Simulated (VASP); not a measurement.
Computed with PBE GGA, VASP's PBE PAW potentials (set 64) (plane waves; VASP).

The input files of a VASP run:

**KPOINTS**
```
Automatic mesh
0
Gamma
2 2 3
0 0 0
```

INCAR:
```
ALGO = Normal
EDIFF = 1E-6
ENCUT = 400
GGA = PE
ISIF = 2
ISMEAR = -1
LASPH = .TRUE.
LCHARG = .FALSE.
LMAXMIX = 4
LREAL = .FALSE.
LWAVE = .FALSE.
NELM = 100
PREC = Accurate
SIGMA = 0.02
SYSTEM = ZnF2
```

File POSCAR:
```
ZnF2
1
    4.7692510000     0.0000000000     0.0000000000
    0.0000000000     4.7692510000     0.0000000000
    0.0000000000     0.0000000000     3.1770640000
Zn F
2 4
Direct
  0.5000000000   0.5000000000   0.5000000000
  0.0000000000   0.0000000000   0.0000000000
  0.6968600000   0.6968600000   0.0000000000
  0.3031400000   0.3031400000   0.0000000000
  0.8031400000   0.1968600000   0.5000000000
  0.1968600000   0.8031400000   0.5000000000
```

POTCAR, in this order: Zn F (PBE.64 set). Program: vasp_std.

The run wrote:

OSZICAR:
```
       N       E                     dE             d eps       ncg     rms          rms(c)
DAV:   1     0.530485689394E+03    0.53049E+03   -0.23987E+04   372   0.190E+03
DAV:   2     0.296491755111E+02   -0.50084E+03   -0.48465E+03   422   0.469E+02
DAV:   3    -0.249583269746E+02   -0.54608E+02   -0.54363E+02   428   0.174E+02
DAV:   4    -0.259684970874E+02   -0.10102E+01   -0.10096E+01   421   0.258E+01
DAV:   5    -0.259778999109E+02   -0.94028E-02   -0.94024E-02   428   0.234E+00    0.137E+01
DAV:   6    -0.232132549349E+02    0.27646E+01   -0.78728E+00   596   0.451E+01    0.838E+00
DAV:   7    -0.233005416799E+02   -0.87287E-01   -0.21413E+00   386   0.103E+01    0.520E+00
DAV:   8    -0.233197219584E+02   -0.19180E-01   -0.72472E-01   571   0.173E+01    0.189E+00
DAV:   9    -0.232562975885E+02    0.63424E-01   -0.23891E-01   582   0.145E+01    0.189E-01
DAV:  10    -0.232603920625E+02   -0.40945E-02   -0.45888E-02   541   0.242E+00    0.216E-01
DAV:  11    -0.232600404864E+02    0.35158E-03   -0.44081E-03   508   0.122E+00    0.699E-02
DAV:  12    -0.232601667477E+02   -0.12626E-03   -0.11934E-03   393   0.253E-01    0.363E-02
DAV:  13    -0.232601389344E+02    0.27813E-04   -0.10355E-04   495   0.138E-01    0.573E-03
DAV:  14    -0.232601395420E+02   -0.60762E-06   -0.59411E-06   420   0.625E-02
   1 F= -.23260140E+02 E0= -.23260140E+02  d E =-.105969E-11
```

**OUTCAR**
```
------------------------ aborting loop because EDIFF is reached ----------------------------------------
  FORCE on cell =-STRESS in cart. coord.  units (eV):
  Direction    XX          YY          ZZ          XY          YZ          ZX
  --------------------------------------------------------------------------------------
  Total       -4.1631701     -4.1631701     -4.0081671      0.0000000      0.0000000      0.0000000
  in kB      -92.3014266    -92.3014266    -88.8648646      0.0000000      0.0000000      0.0000000
  external PRESSURE =     -91.1559059 kB  Pullay stress =       0.0000000 kB
  volume of cell :       72.26
      direct lattice vectors                 reciprocal lattice vectors
     4.769251000  0.000000000  0.000000000     0.209676530  0.000000000  0.000000000
     0.000000000  4.769251000  0.000000000     0.000000000  0.209676530  0.000000000
     0.000000000  0.000000000  3.177064000     0.000000000  0.000000000  0.314756014
 POSITION                                       TOTAL-FORCE (eV/Angst)
 -----------------------------------------------------------------------------------
      2.38463      2.38463      1.58853         0.000000     -0.000000      0.000000
      0.00000      0.00000      0.00000         0.000000     -0.000000      0.000000
      3.32350      3.32350      0.00000        -0.014617     -0.014617     -0.000000
      1.44575      1.44575      0.00000         0.014617      0.014617      0.000000
      3.83038      0.93887      1.58853         0.014617     -0.014617      0.000000
      0.93887      3.83038      1.58853        -0.014617      0.014617      0.000000
 -----------------------------------------------------------------------------------
    total drift:                                0.000000     -0.000000     -0.000000
  FREE ENERGIE OF THE ION-ELECTRON SYSTEM (eV)
  ---------------------------------------------------
  free  energy   TOTEN  =       -23.2601395420 eV

  energy  without entropy=      -23.2601395420  energy(sigma->0) =      -23.26013954
```
(Selected blocks of OUTCAR.)

At this cut-off the stress carries a Pulay error, which pulls relaxed volumes low.

The structure comes from a computed database's ZnF2 entry; how it stands against other phases isn't given here. The cell was not relaxed at this level. The k-mesh is coarse (spacing up to 0.66 per Å, 2π included), so the numbers may not be converged in it. The run is one of a series of settings (KPOINTS 2×2×3 Γ-centred mesh against the base run), some of them coarse on purpose.
